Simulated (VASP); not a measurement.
All values below come from PBEsol GGA, VASP's PBE PAW potentials (set 64) (plane waves; VASP 6.6.1).

VASP input:

**INCAR**
```
LREAL = .FALSE.
ENCUT = 620   # plane-wave cut-off (eV)
EDIFFG = -0.01   # ionic stop
ISIF = 3
ALGO = Normal   # blocked Davidson
LWAVE = .FALSE.
GGA = PS   # PBEsol
NSW = 30
NELM = 100   # most electronic steps
EDIFF = 1E-6   # SCF stop (eV)
PREC = Accurate
ISMEAR = 0
LATTICE_CONSTRAINTS = .FALSE. .FALSE. .TRUE.
LMAXMIX = 4
SIGMA = 0.05   # width (eV)
SYSTEM = BAs
LASPH = .TRUE.
IBRION = 2
LCHARG = .FALSE.
```

### KPOINTS
```
Automatic mesh
0
Gamma
7 7 5
0 0 0
```

POSCAR:
```
BAs
1.0
  3.4820603557   0.0000000000   0.0000000000
  0.0000000000   3.4820603557   0.0000000000
  0.0000000000   0.0000000000   4.6978961446
B As
2 2
Cartesian
  3.4820603557   0.0000000000   4.6978961446
  1.7410301778   1.7410301778   2.3489480723
  1.7410301778   3.4820603557   1.1744740361
  0.0000000000   1.7410301778   3.5234221084
```

POTCAR, in this order: B As (PBE.64 set). Program: vasp_std.

The run wrote:

### OSZICAR
```
       N       E                     dE             d eps       ncg     rms          rms(c)
DAV:   1     0.507748173290E+02    0.50775E+02   -0.76980E+03   720   0.135E+03
DAV:   2    -0.218675260011E+02   -0.72642E+02   -0.66869E+02   944   0.180E+02
DAV:   3    -0.253199456230E+02   -0.34524E+01   -0.34185E+01   936   0.432E+01
DAV:   4    -0.253653384537E+02   -0.45393E-01   -0.45311E-01   920   0.472E+00
DAV:   5    -0.253661225752E+02   -0.78412E-03   -0.78375E-03   912   0.520E-01    0.640E+00
DAV:   6    -0.244444842256E+02    0.92164E+00   -0.18151E+00   880   0.789E+00    0.324E+00
DAV:   7    -0.243312830044E+02    0.11320E+00   -0.29193E-01  1020   0.328E+00    0.120E+00
DAV:   8    -0.243137475338E+02    0.17535E-01   -0.31469E-02   900   0.124E+00    0.149E-01
DAV:   9    -0.243138915123E+02   -0.14398E-03   -0.13399E-03   888   0.284E-01    0.630E-02
DAV:  10    -0.243140171813E+02   -0.12567E-03   -0.37351E-04   900   0.117E-01    0.252E-02
DAV:  11    -0.243140175642E+02   -0.38292E-06   -0.51068E-05   972   0.508E-02    0.120E-02
DAV:  12    -0.243140170976E+02    0.46660E-06   -0.33989E-06   844   0.133E-02
   1 F= -.24314017E+02 E0= -.24314017E+02  d E =-.243140E+02
```

**OUTCAR**
```
------------------------ aborting loop because EDIFF is reached ----------------------------------------
  FORCE on cell =-STRESS in cart. coord.  units (eV):
  Direction    XX          YY          ZZ          XY          YZ          ZX
  --------------------------------------------------------------------------------------
  Total       -3.0054076     -3.0054076      0.0058427      0.0000000     -0.0000000      0.0000000
  in kB      -84.5352725    -84.5352725      0.1643426      0.0000000     -0.0000000      0.0000000
  external PRESSURE =     -56.3020674 kB  Pullay stress =       0.0000000 kB
  volume of cell :       56.96
      direct lattice vectors                 reciprocal lattice vectors
     3.482060356  0.000000000  0.000000000     0.287186291  0.000000000  0.000000000
     0.000000000  3.482060356  0.000000000     0.000000000  0.287186291  0.000000000
     0.000000000  0.000000000  4.697896145     0.000000000  0.000000000  0.212861240
  FREE ENERGIE OF THE ION-ELECTRON SYSTEM (eV)
  ---------------------------------------------------
  free  energy   TOTEN  =       -24.3140170976 eV

  energy  without entropy=      -24.3140170976  energy(sigma->0) =      -24.31401710

 reached required accuracy - stopping structural energy minimisation
```
(Selected blocks of OUTCAR.)

OUTCAR:
```
 val. band max:        5.8491815787   @ k =   0.0000   0.0000   0.0000

 cond. band min:       6.2984744009   @ k =   0.0000   0.0000   0.2000


 Fermi energy:         6.0578583561

 k-point     1 :       0.0000    0.0000    0.0000
  band No.  band energies     occupation
      1      -9.4715      2.00000
      2      -5.2691      2.00000
      3      -2.4684      2.00000
      4       1.3674      2.00000
      5       1.3674      2.00000
      6       5.4288      2.00000
      7       5.4288      2.00000
      8       5.8492      2.00000
      9       6.5581      0.00000
     10       6.6176      0.00000
     11       8.5693      0.00000
     12       8.8684      0.00000

 k-point     2 :       0.1429    0.0000    0.0000
  band No.  band energies     occupation
      1      -9.2630      2.00000
      2      -5.2758      2.00000
      3      -2.3644      2.00000
      4       0.5205      2.00000
      5       1.5546      2.00000
      6       4.0012      2.00000
      7       4.8874      2.00000
      8       5.2577      2.00000
      9       6.7770      0.00000
     10       8.1637      0.00000
     11       8.8999      0.00000
     12       9.0935      0.00000

 k-point     3 :       0.2857    0.0000    0.0000
  band No.  band energies     occupation
      1      -8.6498      2.00000
      2      -5.5771      2.00000
      3      -2.0975      2.00000
      4      -0.1764      2.00000
      5       1.8443      2.00000
      6       2.0948      2.00000
      7       3.1728      2.00000
      8       4.7198      2.00000
      9       7.3221      0.00000
     10       9.0822      0.00000
     11       9.7619      0.00000
     12      10.6156      0.00000

 k-point     4 :       0.4286    0.0000    0.0000
  band No.  band energies     occupation
      1      -7.6838      2.00000
      2      -6.5201      2.00000
      3      -1.3966      2.00000
      4      -0.0331      2.00000
      5       0.3302      2.00000
      6       1.5577      2.00000
...
```

The compound is BAs in the zinc blende structure. This cell is a film held at an in-plane strain of +3 % and +3 %.
